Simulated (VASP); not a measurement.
```
CELL_PARAMETERS angstrom
      4.10587     0.00000     0.00000
      0.00000     4.06074     0.00000
      0.00000     0.00000     4.19958
ATOMIC_POSITIONS crystal
  Sc 0.00000 0.00000 0.00000
  Al 0.00000 0.50000 0.50000
  Al 0.50000 0.00000 0.50000
  Al 0.50603 0.50000 0.00000
```

The base run (VASP): PBE GGA, plane waves, VASP's PBE PAW potentials (set 64). Numerical set-up: 400 eV cut-off, 7×7×7 Γ-centred mesh, first-order Methfessel-Paxton smearing of 0.10 eV, potentials Sc_sv Al.

One setting is varied; ΔE counts from the base run. The base run took about 20 core-seconds. The timings are rough (shared machines, no repeats); factors under 2 mean little.

Pressures at a finite cut-off, here 400 eV, hold a Pulay part, which wasn't tested here.

```
setting                            cost over the base run  electronic steps  ΔE (meV/atom)  pressure (GPa)
---------------------------------  ----------------------  ----------------  -------------  --------------
KPOINTS 2×2×2 Monkhorst-Pack mesh               about 1/9                13         -224.8           -2.16
KPOINTS 4×4×4 Monkhorst-Pack mesh               about 1/5                13           -2.9           -0.79
KPOINTS 8×8×8 Monkhorst-Pack mesh    within a factor of 2                13            0.9           -0.84
base run                                        reference                13            0.0           -1.02
KPOINTS 9×9×9 Monkhorst-Pack mesh    within a factor of 2                13            1.7           -0.91
```

Left out are runs that failed, have no time on record or changed the cell.

The compound is Al3Sc in the L1_2 structure. The cell was not relaxed at this level, it is distorted from the ideal structure.
